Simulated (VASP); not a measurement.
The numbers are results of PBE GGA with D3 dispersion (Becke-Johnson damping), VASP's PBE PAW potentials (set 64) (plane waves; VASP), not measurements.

VASP input:

**POSCAR**
```
PtSe2 monolayer
1
    3.6331786489    -0.0000000000     0.0000000000
   -1.8165893244     3.1464252388     0.0000000000
    0.0000000000     0.0000000000    18.8189066456
Se Pt
2 1
Direct
  0.6666670000   0.3333330000   0.4296835611
  0.3333330000   0.6666670000   0.5703164389
  0.0000000000   0.0000000000   0.5000000000
```

KPOINTS:
```
Automatic
0
gamma
12 12 1
```

INCAR:
```
ALGO=Normal
EDIFF=1E-6
EDIFFG=-0.02
ENCUT=400
GGA=PE
IBRION=2
ISIF=2
ISMEAR=0
IVDW=12
LASPH=.True.
LCHARG=.False.
LMAXMIX=6
LREAL=.False.
LWAVE=.False.
NELM=100
NSW=30
PREC=Accurate
SIGMA=0.05
SYSTEM=PtSe2 monolayer
```

POTCAR, in this order: Se Pt (PBE.64 set). Program: vasp_std.

Output

### OSZICAR
```
       N       E                     dE             d eps       ncg     rms          rms(c)
DAV:   1     0.151488549451E+03    0.15149E+03   -0.69701E+03   570   0.898E+02
DAV:   2    -0.115104458200E+01   -0.15264E+03   -0.14792E+03   858   0.185E+02
DAV:   3    -0.148509492100E+02   -0.13700E+02   -0.13645E+02   724   0.674E+01
DAV:   4    -0.150458203049E+02   -0.19487E+00   -0.19472E+00   711   0.924E+00
DAV:   5    -0.150497577749E+02   -0.39375E-02   -0.39370E-02   767   0.123E+00    0.139E+01
DAV:   6    -0.143674971229E+02    0.68226E+00   -0.47922E+00   682   0.221E+01    0.753E+00
DAV:   7    -0.142419409205E+02    0.12556E+00   -0.12220E+00   689   0.117E+01    0.346E+00
DAV:   8    -0.141988486242E+02    0.43092E-01   -0.86690E-02   766   0.330E+00    0.691E-01
DAV:   9    -0.141970648181E+02    0.17838E-02   -0.22030E-02   752   0.138E+00    0.220E-01
DAV:  10    -0.141970468013E+02    0.18017E-04   -0.15851E-03   808   0.374E-01    0.118E-01
DAV:  11    -0.141971084133E+02   -0.61612E-04   -0.66854E-05   704   0.575E-02    0.441E-02
DAV:  12    -0.141971153232E+02   -0.69099E-05   -0.10365E-04   717   0.101E-01    0.122E-02
DAV:  13    -0.141971312187E+02   -0.15895E-04   -0.81628E-06   619   0.250E-02    0.445E-03
DAV:  14    -0.141971628333E+02   -0.31615E-04   -0.11296E-05   647   0.149E-02    0.526E-03
DAV:  15    -0.141971773481E+02   -0.14515E-04   -0.19522E-06   546   0.795E-03    0.229E-03
DAV:  16    -0.141971830791E+02   -0.57311E-05   -0.65469E-07   530   0.317E-03    0.172E-03
DAV:  17    -0.141971869855E+02   -0.39063E-05   -0.48683E-07   572   0.494E-03    0.750E-04
DAV:  18    -0.141971890498E+02   -0.20643E-05   -0.89870E-08   586   0.169E-03    0.489E-04
DAV:  19    -0.141971906231E+02   -0.15733E-05   -0.28921E-08   558   0.898E-04    0.209E-04
DAV:  20    -0.141971922424E+02   -0.16193E-05   -0.51588E-08   544   0.670E-04    0.255E-04
DAV:  21    -0.141971927697E+02   -0.52727E-06   -0.78516E-09   523   0.325E-04
   1 F= -.15132624E+02 E0= -.15132624E+02  d E =-.151326E+02
       N       E                     dE             d eps       ncg     rms          rms(c)
DAV:   1    -0.142178348274E+02   -0.20643E-01   -0.12213E+00   570   0.651E+00    0.600E-01
DAV:   2    -0.142219425216E+02   -0.41077E-02   -0.52491E-02   710   0.129E+00    0.296E-01
DAV:   3    -0.142218993672E+02    0.43154E-04   -0.10931E-03   696   0.313E-01    0.151E-01
DAV:   4    -0.142218751412E+02    0.24226E-04   -0.27653E-04   696   0.188E-01    0.514E-02
DAV:   5    -0.142218566134E+02    0.18528E-04   -0.45419E-05   731   0.778E-02    0.109E-02
DAV:   6    -0.142218543101E+02    0.23034E-05   -0.10399E-05   752   0.210E-02    0.593E-03
DAV:   7    -0.142218540514E+02    0.25871E-06   -0.13123E-06   558   0.102E-02
   2 F= -.15153040E+02 E0= -.15153040E+02  d E =-.204161E-01
       N       E                     dE             d eps       ncg     rms          rms(c)
DAV:   1    -0.142264568982E+02   -0.46026E-02   -0.51834E-01   570   0.424E+00    0.386E-01
DAV:   2    -0.142282160036E+02   -0.17591E-02   -0.22419E-02   724   0.839E-01    0.186E-01
DAV:   3    -0.142281912665E+02    0.24737E-04   -0.46395E-04   731   0.204E-01    0.974E-02
DAV:   4    -0.142281779296E+02    0.13337E-04   -0.11571E-04   696   0.122E-01    0.346E-02
DAV:   5    -0.142281689542E+02    0.89754E-05   -0.20214E-05   668   0.519E-02    0.699E-03
DAV:   6    -0.142281685726E+02    0.38167E-06   -0.45956E-06   710   0.139E-02
   3 F= -.15156539E+02 E0= -.15156539E+02  d E =-.239150E-01
```

**OUTCAR**
```
------------------------ aborting loop because EDIFF is reached ----------------------------------------
 Edisp (eV)   -0.92837
  FORCE on cell =-STRESS in cart. coord.  units (eV):
  Direction    XX          YY          ZZ          XY          YZ          ZX
  --------------------------------------------------------------------------------------
  Total       1.34072     1.34072    -0.03247     0.00000     0.00000     0.00000
  in kB       9.98507     9.98507    -0.24179     0.00000     0.00000     0.00000
  external pressure =        6.58 kB  Pullay stress =        0.00 kB
  volume of cell :      215.13
      direct lattice vectors                 reciprocal lattice vectors
     3.633178649  0.000000000  0.000000000     0.275241076  0.158910497  0.000000000
    -1.816589324  3.146425239  0.000000000     0.000000000  0.317820995  0.000000000
     0.000000000  0.000000000 18.818906646     0.000000000  0.000000000  0.053138050
 POSITION                                       TOTAL-FORCE (eV/Angst)
 -----------------------------------------------------------------------------------
      1.81659      1.04881      8.04184        -0.000000      0.000000      0.006531
     -0.00000      2.09762     10.77706         0.000000     -0.000000     -0.006531
      0.00000      0.00000      9.40945         0.000000      0.000000      0.000000
 -----------------------------------------------------------------------------------
    total drift:                                0.000000      0.000000      0.000000
  FREE ENERGIE OF THE ION-ELECTRON SYSTEM (eV)
  ---------------------------------------------------
  free  energy   TOTEN  =       -15.1565391085 eV

  energy  without entropy=      -15.1565391085  energy(sigma->0) =      -15.15653911

 reached required accuracy - stopping structural energy minimisation
```
(Selected blocks of OUTCAR.)

CONTCAR:
```
PtSe2 monolayer
   1.00000000000000
     3.6331786489000000    0.0000000000000000    0.0000000000000000
    -1.8165893244000000    3.1464252388000000    0.0000000000000000
     0.0000000000000000    0.0000000000000000   18.8189066455999985
  Se              Pt
     2     1
Direct
     0.6666669999999968    0.3333330000000032    0.4273279273594061
     0.3333330000000032    0.6666669999999968    0.5726720726405941
     0.0000000000000000    0.0000000000000000    0.5000000000000000
```

The cell holds a wide vacuum, so values per volume refer to the whole cell.

The cell is a sheet with vacuum, built from a generated structure. Its in-plane lattice is compressed by 2% along both directions and held fixed while the ions relax, so the in-plane stress remains.
